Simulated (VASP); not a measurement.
Consider the following.

```xyz
2
Lattice="4.0012 -2.1820 -0.0019 4.0012 2.1820 -0.0019 2.8130 0.0000 3.6038" Properties=species:S:1:pos:R:3 pbc="T T T"
Sb     2.5196     0.0000     0.8387
Sb     8.2957     0.0000     2.7613
```

All values below come from PBE GGA, VASP's PBE PAW potentials (set 64) (plane waves; VASP). Numerical set-up: 480 eV cut-off, 8×8×8 Γ-centred mesh, Gaussian smearing of 0.050 eV, potentials Sb.

Unless said otherwise, spin-orbit coupling is left out, though it shifts the bands of the heavy elements here.

Q: Predict the energy per atom (σ→0), band gap (on the k-mesh) with the smallest direct gap where there is one.

A: 
The band gap (on the k-mesh) comes out as none (metal, semimetal or under 0.01 eV) and the energy per atom (σ→0) is -399.5 kJ/mol-atom.

The absolute energy has meaning only against runs of the same code, potentials and settings.

The compound is Sb in the a7 structure. This cell was strained or had an atom moved on purpose.
